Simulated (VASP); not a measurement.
Calculation: TPSS meta-GGA, VASP's PBE PAW potentials (set 64) (plane waves; VASP).

VASP input:

**KPOINTS**
```
K-points
0
G
8 8 8
```

**INCAR**
```
LMAXMIX = 4   ! l cut-off of mixed one-centre charges
LREAL = F
NELM = 100   ! most electronic steps
PREC = Accurate
LCHARG = F
LMIXTAU = T
SIGMA = 0.05   ! width (eV)
ALGO = Normal   ! blocked Davidson
ENCUT = 520   ! plane-wave cut-off (eV)
EDIFF = 1E-7
LASPH = T   ! aspherical one-centre terms
LWAVE = F
ISIF = 2   ! forces and stress, cell fixed
SYSTEM = GaP
ISMEAR = 0
METAGGA = TPSS
```

**POSCAR**
```
GaP
1
    0.0000000000     2.7135820607     2.7135820607
    2.7135820607     0.0000000000     2.7135820607
    2.7135820607     2.7135820607     0.0000000000
Ga P
1 1
Direct
  0.0000000000   0.0000000000   0.0000000000
  0.2500000000   0.2500000000   0.2500000000
```

POTCAR, in this order: Ga_d P (PBE.64 set). Program: vasp_std.

What VASP printed:

OSZICAR:
```
       N       E                     dE             d eps       ncg     rms          rms(c)
DAV:   1     0.607651567110E+02    0.60765E+02   -0.95702E+03   778   0.199E+03
DAV:   2    -0.170982672734E+02   -0.77863E+02   -0.74142E+02   829   0.312E+02
DAV:   3    -0.223391691617E+02   -0.52409E+01   -0.52126E+01   944   0.725E+01
DAV:   4    -0.224222117435E+02   -0.83043E-01   -0.82993E-01   886   0.998E+00
DAV:   5    -0.224241263358E+02   -0.19146E-02   -0.19145E-02  1004   0.129E+00    0.497E+00
DAV:   6    -0.217174296345E+02    0.70670E+00   -0.50441E+00   784   0.290E+01    0.310E+00
DAV:   7    -0.217294692914E+02   -0.12040E-01   -0.34219E-01  1101   0.610E+00    0.218E+00
DAV:   8    -0.216235321741E+02    0.10594E+00   -0.27066E-01   784   0.535E+00    0.108E+00
DAV:   9    -0.245687946711E+07   -0.24569E+07   -0.23855E+07  1276   0.114E+04    0.170E+02
DAV:  10     0.368010674406E+02    0.24569E+07   -0.17747E+04   784   0.653E+02    0.471E+01
DAV:  11     0.565165818358E+01   -0.31149E+02   -0.23781E+03   770   0.265E+04    0.401E+01
DAV:  12    -0.202209099092E+02   -0.25873E+02   -0.22513E+02  1011   0.583E+01    0.995E+00
DAV:  13    -0.214763575118E+02   -0.12554E+01   -0.14750E+01   934   0.232E+01    0.326E+00
DAV:  14    -0.209728928931E+02    0.50346E+00   -0.11690E+00   836   0.160E+01    0.336E+00
DAV:  15    -0.218668432106E+02   -0.89395E+00   -0.10174E+00   794   0.165E+01    0.599E+00
DAV:  16    -0.219609966962E+02   -0.94153E-01   -0.71957E-02   899   0.327E+00    0.943E+00
DAV:  17    -0.214046948833E+02    0.55630E+00   -0.15279E+00   799   0.120E+01    0.835E+00
DAV:  18    -0.215406597852E+02   -0.13596E+00   -0.11634E-01   879   0.383E+00    0.733E+00
DAV:  19    -0.216829931898E+02   -0.14233E+00   -0.84846E-02   784   0.299E+00    0.279E+00
DAV:  20    -0.216711392092E+02    0.11854E-01   -0.58943E-03   799   0.808E-01    0.243E+00
DAV:  21    -0.217130677280E+02   -0.41929E-01   -0.48620E-02   764   0.168E+00    0.939E-01
DAV:  22    -0.217257761106E+02   -0.12708E-01   -0.14520E-02   869   0.834E-01    0.421E-01
DAV:  23    -0.217260802108E+02   -0.30410E-03   -0.18717E-04   929   0.117E-01    0.408E-01
DAV:  24    -0.217246038890E+02    0.14763E-02   -0.20552E-04   817   0.196E-01    0.415E-01
DAV:  25    -0.217293135145E+02   -0.47096E-02   -0.39201E-03   754   0.428E-01    0.105E-01
DAV:  26    -0.217295182016E+02   -0.20469E-03   -0.40598E-05  1031   0.584E-02    0.102E-01
DAV:  27    -0.217293123057E+02    0.20590E-03   -0.76710E-06   779   0.306E-02    0.100E-01
DAV:  28    -0.217294223949E+02   -0.11009E-03   -0.51506E-05   769   0.613E-02    0.756E-02
DAV:  29    -0.217294044990E+02    0.17896E-04   -0.26334E-05   859   0.395E-02    0.616E-02
DAV:  30    -0.217294271638E+02   -0.22665E-04   -0.11806E-05   874   0.260E-02    0.572E-02
DAV:  31    -0.217294688819E+02   -0.41718E-04   -0.74782E-07   899   0.947E-03    0.567E-02
DAV:  32    -0.217294891884E+02   -0.20307E-04   -0.23525E-06   764   0.122E-02    0.555E-02
DAV:  33    -0.217296847268E+02   -0.19554E-03   -0.47721E-06   814   0.221E-02    0.545E-02
DAV:  34    -0.217297549310E+02   -0.70204E-04   -0.28020E-06   839   0.132E-02    0.546E-02
DAV:  35    -0.217296370555E+02    0.11788E-03   -0.15919E-06   804   0.150E-02    0.519E-02
DAV:  36    -0.217297815383E+02   -0.14448E-03   -0.69174E-07   754   0.104E-02    0.497E-02
DAV:  37    -0.217298269563E+02   -0.45418E-04   -0.19721E-06   759   0.117E-02    0.476E-02
DAV:  38    -0.217298255851E+02    0.13713E-05   -0.19125E-07   728   0.532E-03    0.473E-02
DAV:  39    -0.217296581356E+02    0.16745E-03   -0.15418E-06   754   0.152E-02    0.469E-02
DAV:  40    -0.217294072640E+02    0.25087E-03   -0.18024E-06   754   0.154E-02    0.462E-02
DAV:  41    -0.217292155694E+02    0.19169E-03   -0.10761E-05   754   0.317E-02    0.441E-02
DAV:  42    -0.217284431041E+02    0.77247E-03   -0.40673E-05   754   0.608E-02    0.413E-02
DAV:  43    -0.217284128500E+02    0.30254E-04   -0.16393E-05   924   0.414E-02    0.426E-02
DAV:  44    -0.217280788921E+02    0.33396E-03   -0.15992E-05   764   0.445E-02    0.500E-02
DAV:  45    -0.217285189463E+02   -0.44005E-03   -0.13613E-05   764   0.352E-02    0.564E-02
DAV:  46    -0.217285693943E+02   -0.50448E-04   -0.19030E-06   849   0.153E-02    0.600E-02
DAV:  47    -0.217280339082E+02    0.53549E-03   -0.11956E-05   754   0.385E-02    0.641E-02
DAV:  48    -0.217281984475E+02   -0.16454E-03   -0.15380E-06   829   0.121E-02    0.645E-02
DAV:  49    -0.217284088260E+02   -0.21038E-03   -0.14961E-06   754   0.150E-02    0.655E-02
DAV:  50    -0.217283780153E+02    0.30811E-04   -0.12649E-07   741   0.394E-03    0.658E-02
DAV:  51    -0.217300224053E+02   -0.16444E-02   -0.55604E-03   754   0.664E-01    0.105E-01
DAV:  52    -0.217300645926E+02   -0.42187E-04   -0.23357E-05   954   0.474E-02    0.114E-01
DAV:  53    -0.217300689255E+02   -0.43328E-05   -0.15194E-06   774   0.108E-02    0.115E-01
DAV:  54    -0.217300734900E+02   -0.45646E-05   -0.12160E-06   869   0.975E-03    0.117E-01
DAV:  55    -0.217300920936E+02   -0.18604E-04   -0.14013E-06   754   0.959E-03    0.121E-01
DAV:  56    -0.217274614395E+02    0.26307E-02   -0.73402E-03   754   0.752E-01    0.463E-02
DAV:  57    -0.217272135981E+02    0.24784E-03   -0.44862E-05   960   0.644E-02    0.317E-02
DAV:  58    -0.217272029884E+02    0.10610E-04   -0.22829E-06   784   0.158E-02    0.282E-02
DAV:  59    -0.217271414493E+02    0.61539E-04   -0.37608E-06   814   0.169E-02    0.268E-02
DAV:  60    -0.217271178816E+02    0.23568E-04   -0.40432E-07   844   0.555E-03    0.268E-02
DAV:  61    -0.217270151227E+02    0.10276E-03   -0.64223E-06   754   0.267E-02    0.269E-02
DAV:  62    -0.217271526539E+02   -0.13753E-03   -0.10055E-05   754   0.262E-02    0.273E-02
DAV:  63    -0.217271576991E+02   -0.50452E-05   -0.25165E-07   929   0.472E-03    0.275E-02
DAV:  64    -0.217271521540E+02    0.55451E-05   -0.10866E-07   597   0.336E-03    0.273E-02
DAV:  65    -0.217273193644E+02   -0.16721E-03   -0.15899E-05   754   0.319E-02    0.258E-02
DAV:  66    -0.217276732416E+02   -0.35388E-03   -0.51426E-05   754   0.597E-02    0.242E-02
DAV:  67    -0.217297147393E+02   -0.20415E-02   -0.29001E-03   754   0.432E-01    0.174E-02
DAV:  68    -0.217304716353E+02   -0.75690E-03   -0.10753E-03   784   0.267E-01    0.663E-03
DAV:  69    -0.217305156621E+02   -0.44027E-04   -0.29294E-05   962   0.537E-02    0.480E-03
DAV:  70    -0.217305210531E+02   -0.53910E-05   -0.11856E-05   794   0.317E-02    0.131E-03
DAV:  71    -0.217305213775E+02   -0.32435E-06   -0.47507E-07   949   0.747E-03    0.676E-04
DAV:  72    -0.217305215515E+02   -0.17404E-06   -0.11655E-07   637   0.394E-03    0.478E-04
DAV:  73    -0.217305215130E+02    0.38506E-07   -0.18705E-07   747   0.398E-03
   1 F= -.21730522E+02 E0= -.21730522E+02  d E =-.161394E-17
```

File OUTCAR:
```
------------------------ aborting loop because EDIFF is reached ----------------------------------------
  FORCE on cell =-STRESS in cart. coord.  units (eV):
  Direction    XX          YY          ZZ          XY          YZ          ZX
  --------------------------------------------------------------------------------------
  Total        0.6365459      0.6365459      0.6365459      0.0000000      0.0000000      0.0000000
  in kB       25.5200445     25.5200445     25.5200445      0.0000000      0.0000000      0.0000000
  external PRESSURE =      25.5200445 kB  Pullay stress =       0.0000000 kB
  volume of cell :       39.96
      direct lattice vectors                 reciprocal lattice vectors
     0.000000000  2.713582061  2.713582061    -0.184258294  0.184258294  0.184258294
     2.713582061  0.000000000  2.713582061     0.184258294 -0.184258294  0.184258294
     2.713582061  2.713582061  0.000000000     0.184258294  0.184258294 -0.184258294
  FREE ENERGIE OF THE ION-ELECTRON SYSTEM (eV)
  ---------------------------------------------------
  free  energy   TOTEN  =       -21.7305215130 eV

  energy  without entropy=      -21.7305215130  energy(sigma->0) =      -21.73052151
```
(Selected blocks of OUTCAR.)

The compound is GaP in the zinc blende structure. This cell is one point of a volume scan, at 0.97 of the reference volume.
